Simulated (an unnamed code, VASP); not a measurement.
# TiPt (Pt-Ti stack, (111) layers): VASP beside the unnamed code, part 2 of 2

Wanted: the spread between two codes on one cell, functional and k mesh. The cell is taken from a series of runs on this material, whose earlier steps may have relaxed, scaled, displaced or heated it; both programs get it as it stands.

VASP 6.6.1 and the unnamed code.

So far: Starting point; the unnamed code: zone-centre phonons, PBEsol.

**3. VASP: zone-centre phonons, PBEsol**

Level of this step: PBEsol; plane waves and PAW (Pt, Ti_sv) (VASP).

The same cell, functional, mesh and smearing now go to VASP, with its own data sets.

Lines of VASP's logs that name or quote its potential files are left out.

INCAR

```
SYSTEM = TiPt
PREC = Accurate
ENCUT = 500
EDIFF = 1E-08
NELM = 120
ISMEAR = -1
SIGMA = 0.1
LREAL = .FALSE.
ALGO = Normal
GGA = PS
NBANDS = 17
LASPH = .TRUE.
LORBIT = 11
LWAVE = .FALSE.
LCHARG = .FALSE.
ISIF = 2
IBRION = 8
GGA_COMPAT = .FALSE.
NELMDL = -8
KPAR = 2
```

POSCAR

```
TiPt
1.0
    2.7466505332      0.0000027129      0.0000000000
   -1.3733276160      2.3786677806      0.0000000000
    0.0000000000      0.0000000000     28.5726751719
Pt Ti
1 1
Direct
    0.0000000000      0.0000000000      0.1970016282
    0.3333333333      0.6666666667      0.2714998306
```

KPOINTS

```
Automatic mesh
0
Gamma
24 24 1
0 0 0
```

PAW data sets: Pt and Ti_sv (PBE family, release 64).

On the command line:

```
> mpirun -np 2 vasp_std
```

Numbers of over 12 decimals in the logs are rounded to 6 here.

The program printed:

```text
[banner, memory and clock lines left out]
running    2 mpi-ranks, on    1 nodes
 distrk:  each k-point on    1 cores,    2 groups
 distr:  one band on    1 cores,    1 groups

 POSCAR found type information on POSCAR PtTi
 POSCAR found :  2 types and       2 ions
|                                                                             |
|               ----> ADVICE to this user running VASP <----                  |
|                                                                             |
|     You enforced a specific xc type in the INCAR file but a different       |
|     [... a line on the potential file left out ...]
|     I HOPE YOU KNOW WHAT YOU ARE DOING!                                     |
|                                                                             |

 LDA part: xc-table for (Slater+PW92), standard interpolation
 POSCAR, INCAR and KPOINTS ok, starting setup
 FFT: planning ... GRIDC
 FFT: planning ... GRID_SOFT
 FFT: planning ... GRID
 WAVECAR not read
 entering main loop
       N       E                     dE             d eps       ncg     rms          rms(c)
DAV:   1     0.140993550329E+03    0.14099E+03   -0.10611E+04  2570   0.102E+03
DAV:   2    -0.151749627783E+01   -0.14251E+03   -0.13836E+03  2862   0.251E+02
DAV:   3    -0.157776033366E+02   -0.14260E+02   -0.13977E+02  3549   0.721E+01
DAV:   4    -0.163980491901E+02   -0.62045E+00   -0.61844E+00  2528   0.142E+01
DAV:   5    -0.164223640489E+02   -0.24315E-01   -0.24310E-01  3026   0.266E+00
DAV:   6    -0.164226551814E+02   -0.29113E-03   -0.29113E-03  2692   0.291E-01
DAV:   7    -0.164226622122E+02   -0.70308E-05   -0.70307E-05  3040   0.416E-02
DAV:   8    -0.164226622832E+02   -0.70966E-07   -0.70974E-07  2764   0.428E-03    0.135E+01
DAV:   9    -0.161002722379E+02    0.32239E+00   -0.18392E+01  2184   0.221E+01    0.114E+01
DAV:  10    -0.163398532906E+02   -0.23958E+00   -0.35614E+01  2634   0.250E+01    0.990E+00
DAV:  11    -0.152440561846E+02    0.10958E+01   -0.27482E+01  2951   0.260E+01    0.557E+00
DAV:  12    -0.147084330642E+02    0.53562E+00   -0.24080E+00  2755   0.798E+00    0.808E-01
DAV:  13    -0.147070042198E+02    0.14288E-02   -0.92715E-02  2569   0.188E+00    0.972E-01
DAV:  14    -0.147052938501E+02    0.17104E-02   -0.73669E-03  2468   0.680E-01    0.495E-01
[...]
DAV:  26    -0.147030477151E+02   -0.54231E-05   -0.23961E-07  2445   0.193E-03    0.287E-04
DAV:  27    -0.147030539984E+02   -0.62833E-05   -0.29134E-07  2120   0.137E-03    0.632E-04
DAV:  28    -0.147030556346E+02   -0.16362E-05   -0.85160E-08  2170   0.132E-03    0.142E-04
DAV:  29    -0.147030561051E+02   -0.47055E-06   -0.12057E-08  1963   0.382E-04    0.189E-04
DAV:  30    -0.147030563116E+02   -0.20644E-06   -0.71937E-09  1904   0.384E-04    0.383E-05
DAV:  31    -0.147030563644E+02   -0.52887E-07   -0.91238E-10  1628   0.112E-04    0.146E-05
DAV:  32    -0.147030563859E+02   -0.21439E-07   -0.41569E-10  1369   0.696E-05    0.122E-05
DAV:  33    -0.147030563906E+02   -0.46784E-08   -0.20966E-11  1144   0.301E-05
   1 F= -.14703056E+02 E0= -.14630736E+02  d E =-.144640E+00
 Linear response reoptimize wavefunctions to high precision
DAV:   1    -0.147030563951E+02   -0.45779E-08   -0.97456E-11  1607   0.260E-05
DAV:   2    -0.147030563952E+02   -0.20009E-10    0.24139E-11  1143   0.879E-06
 Linear response DOF=           4
 Linear response progress:
  Degree of freedom:   1/  4
       N       E                     dE             d eps       ncg     rms          rms(c)
RMM:   1    -0.227822465759E+00   -0.22782E+00   -0.21914E-01 20419   0.267E+00
RMM:   2    -0.228213720865E+00   -0.39126E-03   -0.17230E-02 20477   0.650E-01    0.110E-01
RMM:   3    -0.227448668048E+00    0.76505E-03   -0.77265E-04 19069   0.159E-01    0.637E-02
RMM:   4    -0.226883159369E+00    0.56551E-03   -0.89388E-04 20664   0.138E-01    0.172E-02
[...]
RMM:   7    -0.226814999493E+00    0.26331E-04   -0.53178E-06 19993   0.132E-02    0.124E-03
RMM:   8    -0.226813412641E+00    0.15869E-05   -0.14640E-06 24865   0.535E-03    0.610E-04
RMM:   9    -0.226814718559E+00   -0.13059E-05   -0.29278E-07 24879   0.223E-03    0.221E-04
RMM:  10    -0.226815290336E+00   -0.57178E-06    0.15717E-07 25367   0.104E-03    0.976E-05
RMM:  11    -0.226815329273E+00   -0.38937E-07    0.38889E-08 25735   0.490E-04    0.457E-05
RMM:  12    -0.226815264211E+00    0.65062E-07    0.57441E-08 25734   0.245E-04    0.249E-05
RMM:  13    -0.226815218255E+00    0.45956E-07   -0.56536E-09 25057   0.136E-04    0.843E-06
RMM:  14    -0.226815235677E+00   -0.17421E-07    0.24927E-08 26378   0.740E-05    0.295E-06
RMM:  15    -0.226815247551E+00   -0.11874E-07   -0.21095E-09 26284   0.400E-05    0.237E-06
RMM:  16    -0.226815256142E+00   -0.85909E-08    0.58493E-09 24872   0.231E-05    0.827E-07
 first order change of Fermi-energy   0.31362E-03
 force on displaced ion       1 direction 1 :  -1.179  -0.000   0.000
 Linear response progress:
  Degree of freedom:   2/  4
       N       E                     dE             d eps       ncg     rms          rms(c)
RMM:   1    -0.329162381458E+00   -0.32916E+00   -0.21590E-01  4409   0.313E+00
RMM:   2    -0.329823262806E+00   -0.66088E-03   -0.24655E-02  4292   0.782E-01    0.231E-01
RMM:   3    -0.332049241013E+00   -0.22260E-02   -0.40944E-03  3784   0.446E-01    0.650E-01
RMM:   4    -0.329648491055E+00    0.24007E-02   -0.11315E-03  3800   0.258E-01    0.199E-01
RMM:   5    -0.330103593337E+00   -0.45510E-03   -0.11559E-03  3853   0.219E-01    0.375E-02
RMM:   6    -0.330135600882E+00   -0.32008E-04   -0.14373E-04  4226   0.697E-02    0.209E-02
RMM:   7    -0.330050048750E+00    0.85552E-04   -0.41422E-05  4780   0.333E-02    0.151E-02
RMM:   8    -0.329966663358E+00    0.83385E-04   -0.72781E-06  4457   0.199E-02    0.620E-03
RMM:   9    -0.329950282878E+00    0.16380E-04   -0.22344E-06  4863   0.855E-03    0.689E-04
RMM:  10    -0.329949998549E+00    0.28433E-06   -0.92447E-07  4951   0.386E-03    0.766E-04
RMM:  11    -0.329947480948E+00    0.25176E-05   -0.12441E-07  5022   0.196E-03    0.249E-04
RMM:  12    -0.329948098753E+00   -0.61781E-06    0.57878E-07  4971   0.956E-04    0.101E-04
RMM:  13    -0.329948286023E+00   -0.18727E-06   -0.12647E-07  4986   0.511E-04    0.504E-05
RMM:  14    -0.329948784663E+00   -0.49864E-06    0.24666E-07  4768   0.327E-04    0.502E-05
RMM:  15    -0.329948781560E+00    0.31032E-08   -0.21910E-07  4944   0.194E-04    0.261E-05
RMM:  16    -0.329948573113E+00    0.20845E-06    0.95272E-08  4992   0.123E-04    0.106E-05
RMM:  17    -0.329948548381E+00    0.24732E-07   -0.28858E-08  5099   0.620E-05    0.778E-06
RMM:  18    -0.329948605710E+00   -0.57329E-07    0.73549E-08  4862   0.421E-05    0.558E-06
RMM:  19    -0.329948644484E+00   -0.38775E-07   -0.89585E-09  4930   0.282E-05    0.240E-06
RMM:  20    -0.329948617556E+00    0.26928E-07    0.16877E-08  5021   0.161E-05    0.871E-07
RMM:  21    -0.329948624263E+00   -0.67073E-08   -0.32297E-09  4678   0.108E-05    0.128E-06
 first order change of Fermi-energy   0.64902E+00
 force on displaced ion       1 direction 3 :   0.000   0.000  -7.720
 Linear response progress:
  Degree of freedom:   3/  4
       N       E                     dE             d eps       ncg     rms          rms(c)
RMM:   1    -0.450511283716E+00   -0.45051E+00    0.46350E+01  9871   0.148E+02
RMM:   2    -0.428017222700E+00    0.22494E-01   -0.28731E-01 17772   0.421E+00    0.275E-01
RMM:   3    -0.425587133442E+00    0.24301E-02   -0.21254E-02 19500   0.105E+00    0.126E-01
RMM:   4    -0.425975059682E+00   -0.38793E-03   -0.99779E-03 23022   0.459E-01    0.155E-02
RMM:   5    -0.426719576899E+00   -0.74452E-03   -0.11283E-03 25404   0.159E-01    0.997E-03
RMM:   6    -0.427283770899E+00   -0.56419E-03   -0.23965E-04 23906   0.612E-02    0.101E-02
RMM:   7    -0.427365335260E+00   -0.81564E-04   -0.46690E-05 23846   0.258E-02    0.360E-03
RMM:   8    -0.427532541935E+00   -0.16721E-03   -0.31771E-05 23710   0.137E-02    0.110E-03
RMM:   9    -0.427531659533E+00    0.88240E-06   -0.24464E-05 26089   0.642E-03    0.462E-04
RMM:  10    -0.427525513486E+00    0.61460E-05   -0.16946E-05 26120   0.327E-03    0.133E-04
RMM:  11    -0.427526448540E+00   -0.93505E-06   -0.16774E-05 26398   0.180E-03    0.351E-05
RMM:  12    -0.427527342410E+00   -0.89387E-06   -0.11669E-05 27033   0.115E-03    0.238E-05
RMM:  13    -0.427528191991E+00   -0.84958E-06   -0.94550E-06 26242   0.749E-04    0.156E-05
RMM:  14    -0.427528832414E+00   -0.64042E-06   -0.74477E-06 26320   0.545E-04    0.690E-06
[...]
RMM:  21    -0.427529338323E+00   -0.12089E-06   -0.14615E-06 21486   0.143E-04    0.526E-06
RMM:  22    -0.427529354416E+00   -0.16093E-07   -0.12579E-06 19508   0.124E-04    0.610E-06
RMM:  23    -0.427529379167E+00   -0.24751E-07   -0.11194E-06 17329   0.109E-04    0.649E-06
RMM:  24    -0.427529374938E+00    0.42285E-08   -0.88719E-07 12165   0.957E-05    0.729E-06
RMM:  25    -0.427529374696E+00    0.24213E-09   -0.84714E-07 11154   0.850E-05    0.809E-06
RMM:  26    -0.427529373760E+00    0.93613E-09   -0.82630E-07 10673   0.750E-05    0.857E-06
RMM:  27    -0.427529374585E+00   -0.82442E-09   -0.73482E-07 10032   0.668E-05    0.915E-06
RMM:  28    -0.427529385993E+00   -0.11408E-07   -0.54868E-07 12113   0.602E-05    0.926E-06
 first order change of Fermi-energy  -0.84255E-04
 force on displaced ion       2 direction 1 :  -1.160  -0.000   0.000
 Linear response progress:
  Degree of freedom:   4/  4
       N       E                     dE             d eps       ncg     rms          rms(c)
RMM:   1    -0.101624884752E+01   -0.10162E+01    0.15820E+01  2081   0.141E+02
RMM:   2    -0.969733910983E+00    0.46515E-01   -0.28256E-01  3582   0.403E+00    0.342E-01
RMM:   3    -0.970422209326E+00   -0.68830E-03   -0.29859E-02  3871   0.114E+00    0.222E-01
RMM:   4    -0.971657948015E+00   -0.12357E-02   -0.20403E-02  4098   0.641E-01    0.449E-01
RMM:   5    -0.972600112961E+00   -0.94216E-03   -0.15602E-03  3917   0.304E-01    0.358E-02
RMM:   6    -0.973442349763E+00   -0.84224E-03   -0.49074E-04  4567   0.115E-01    0.273E-02
RMM:   7    -0.974263536131E+00   -0.82119E-03   -0.95977E-05  4771   0.560E-02    0.815E-03
RMM:   8    -0.974512359614E+00   -0.24882E-03   -0.28793E-05  4924   0.253E-02    0.220E-03
RMM:   9    -0.974585810726E+00   -0.73451E-04   -0.10559E-05  5023   0.112E-02    0.106E-03
RMM:  10    -0.974605208877E+00   -0.19398E-04   -0.63218E-06  4933   0.575E-03    0.331E-04
RMM:  11    -0.974600973869E+00    0.42350E-05   -0.73652E-06  5057   0.336E-03    0.151E-04
RMM:  12    -0.974602450819E+00   -0.14770E-05   -0.55948E-06  5050   0.225E-03    0.930E-05
RMM:  13    -0.974602397166E+00    0.53653E-07   -0.53439E-06  4642   0.187E-03    0.702E-05
RMM:  14    -0.974602311807E+00    0.85359E-07   -0.43597E-06  4937   0.144E-03    0.783E-05
[...]
RMM:  31    -0.974602680763E+00    0.12391E-07   -0.24361E-07  4373   0.143E-04    0.157E-05
RMM:  32    -0.974602683504E+00   -0.27415E-08   -0.21031E-07  3870   0.123E-04    0.211E-05
RMM:  33    -0.974602687070E+00   -0.35655E-08   -0.18449E-07  3254   0.111E-04    0.263E-05
RMM:  34    -0.974602687741E+00   -0.67091E-09   -0.16087E-07  2366   0.989E-05    0.303E-05
RMM:  35    -0.974602689719E+00   -0.19780E-08   -0.14054E-07  2447   0.891E-05    0.344E-05
RMM:  36    -0.974602690329E+00   -0.60981E-09   -0.12316E-07  2125   0.801E-05    0.377E-05
RMM:  37    -0.974602691503E+00   -0.11744E-08   -0.10796E-07  2202   0.723E-05    0.409E-05
RMM:  38    -0.974602692268E+00   -0.76488E-09   -0.94870E-08  1993   0.651E-05    0.437E-05
 first order change of Fermi-energy  -0.64959E+00
 force on displaced ion       2 direction 3 :  -0.000   0.000  -7.726
 Linear response finished
```

From OUTCAR (step 3):

```text
ion  position               nearest neighbor table
   1  0.000  0.000  0.197-   2 2.65   2 2.65   2 2.65
   2  0.333  0.667  0.271-   1 2.65   1 2.65   1 2.65

  LATTYP: Found a hexagonal cell.
 ALAT       =     2.7466505332
 C/A-ratio  =    10.4027341034

 Subroutine GETGRP returns: Found  6 space group operations
 (whereof  6 operations were pure point group operations)

The static configuration has the point symmetry C_3v.

 Found     61 irreducible k-points:

   k-points           NKPTS =     61   k-points in BZ     NKDIM =     61   number of bands    NBANDS=     17

   dimension x,y,z NGX =    20 NGY =   20 NGZ =  210
   dimension x,y,z NGXF=    40 NGYF=   40 NGZF=  420

   ENCUT  =  500.0 eV  36.75 Ry    6.06 a.u.   5.01  5.01 52.09*2*pi/ulx,y,z

   NELECT =      22.0000    total number of electrons

 k-points in reciprocal lattice and weights: Automatic mesh
   0.00000000  0.00000000  0.00000000       0.002
   0.04166667  0.00000000  0.00000000       0.010
   0.08333333  0.00000000  0.00000000       0.010
   0.12500000  0.00000000  0.00000000       0.010
   0.16666667  0.00000000  0.00000000       0.010
   0.20833333  0.00000000  0.00000000       0.010
   0.25000000  0.00000000  0.00000000       0.010
   0.29166667  0.00000000  0.00000000       0.010
   0.33333333  0.00000000  0.00000000       0.010
[...]
0.33333333  0.29166667  0.00000000       0.021
   0.33333333  0.33333333  0.00000000       0.003

 average (electrostatic) potential at core
       1 -76.0838       2 -82.5199

  Total        0.0231202      0.0231202     -0.1093173      0.0000000      0.0000000      0.0000000
  in kB        0.1984331      0.1984331     -0.9382341      0.0000000      0.0000000      0.0000000
  external PRESSURE =      -0.1804560 kB  Pullay stress =       0.0000000 kB

  energy-cutoff  :      500.00
  volume of cell :      186.68
      direct lattice vectors                 reciprocal lattice vectors
     2.746650533  0.000002713  0.000000000     0.364079601  0.210201935  0.000000000
    -1.373327616  2.378667781  0.000000000    -0.000000415  0.420403151  0.000000000
     0.000000000  0.000000000 28.572675172     0.000000000  0.000000000  0.034998473

 POSITION                                       TOTAL-FORCE (eV/Angst)
 -----------------------------------------------------------------------------------
      0.00000      0.00000      5.62886         0.000000     -0.000000      0.040698
     -0.00000      1.58578      7.75748         0.000000      0.000000     -0.040698
 -----------------------------------------------------------------------------------
    total drift:                               -0.000000     -0.000000     -0.000201

 Eigenvectors and eigenvalues of the dynamical matrix
 ----------------------------------------------------

   1 f  =    7.007709 THz    44.030736 2PiTHz  233.752021 cm-1    28.981544 meV
             X         Y         Z           dx          dy          dz
      0.000000  0.000000  5.628864     0.000000    0.000000   -0.443794
     -0.000002  1.585779  7.757476    -0.000000   -0.000000    0.896129

   2 f  =    2.720067 THz    17.090685 2PiTHz   90.731667 cm-1    11.249288 meV
             X         Y         Z           dx          dy          dz
      0.000000  0.000000  5.628864    -0.378006   -0.238275    0.000000
     -0.000002  1.585779  7.757476     0.756808    0.477052    0.000000

   3 f  =    2.720067 THz    17.090685 2PiTHz   90.731667 cm-1    11.249288 meV
             X         Y         Z           dx          dy          dz
      0.000000  0.000000  5.628864    -0.238275    0.378006   -0.000000
     -0.000002  1.585779  7.757476     0.477052   -0.756808   -0.000000

   4 f/i=    0.001023 THz     0.006425 2PiTHz    0.034108 cm-1     0.004229 meV
             X         Y         Z           dx          dy          dz
      0.000000  0.000000  5.628864    -0.000000    0.000000    0.896129
     -0.000002  1.585779  7.757476    -0.000000    0.000000    0.443794

   5 f/i=    0.008848 THz     0.055591 2PiTHz    0.295122 cm-1     0.036590 meV
             X         Y         Z           dx          dy          dz
      0.000000  0.000000  5.628864     0.681126   -0.580003    0.000000
     -0.000002  1.585779  7.757476     0.340205   -0.289697    0.000000

   6 f/i=    0.008848 THz     0.055591 2PiTHz    0.295122 cm-1     0.036590 meV
             X         Y         Z           dx          dy          dz
      0.000000  0.000000  5.628864    -0.580003   -0.681126    0.000000
     -0.000002  1.585779  7.757476    -0.289697   -0.340205    0.000000

 ELASTIC MODULI CONTR FROM IONIC RELAXATION (kBar)
 Direction    XX          YY          ZZ          XY          YZ          ZX
 --------------------------------------------------------------------------------
 XX        -112.4408    -86.2873   -172.8831     -0.0000     22.6489     -0.0001
 YY         -86.2873   -112.4408   -172.8831     -0.0000    -22.6489      0.0001
 ZZ        -172.8831   -172.8831   -300.7984     -0.0000     -0.0000     -0.0000
 XY          -0.0000     -0.0000     -0.0000    -13.0768      0.0001     24.9289
 YZ          22.6489    -22.6489     -0.0000      0.0001    -39.2278     -0.0000
 ZX          -0.0001      0.0001     -0.0000     24.9289     -0.0000    -47.5231
 --------------------------------------------------------------------------------
```

Energies printed during the response cycles are not total energies of the cell.

**4. Side by side**

Known differences besides the potentials themselves: the unnamed code cuts the interaction across the vacuum, VASP repeats the sheet without a dipole correction; the data sets hold 30 valence electrons in the unnamed code (on its PAW soft_1 files) and 22 in VASP; the cutoff is 420 eV in the unnamed code and 500 eV in VASP; the unnamed code makes its cores anew for this functional, VASP keeps those of its PBE data sets. Total energies have different zeros and are not compared.

Compared:

| quantity | unnamed code | VASP | difference |
| --- | --- | --- | --- |
| optical mode 1 to 2 (cm⁻¹) | 90.9 | 90.7 | +0.14 % |
| optical mode 3 (cm⁻¹) | 232.9 | 233.8 | -0.38 % |

Modes are paired by rising frequency, not by their patterns, so a pair may set unlike modes beside each other; they are those without the splitting of longitudinal modes. Where the cell holds vacuum, a pressure given here is an average over it and none of the material.

**5. Results**

```json
{
 "r.m.s. difference of the optical zone-centre modes, each program's sorted by frequency (zone-centre phonons, PBEsol)": "0.53 cm⁻¹"
}
```

**Reading.** The r.m.s. difference of the optical zone-centre modes, each program's sorted by frequency is 0.53 cm⁻¹ (zone-centre phonons, PBEsol). The data sets hold unlike numbers of valence electrons (30 in the unnamed code and 22 in VASP), so part of the differences may come from the potentials. How closely two codes agree says nothing of how well the functional describes the real material.

[Lines on the potential files, build, host, timing and source positions are cut from VASP's logs without a mark.]

[Logs are printed without paths, hosts, clocks, repeated set-up lines and the standing remarks that a program may print on its own settings, such as how far it seeks lower states.]

[Hosts, paths, dates, database ids (printed as entryN), source tags and the programs' standing remarks are cut or masked in the printed files.]

[VASP runs that did not converge can be left out without a line of their own.]
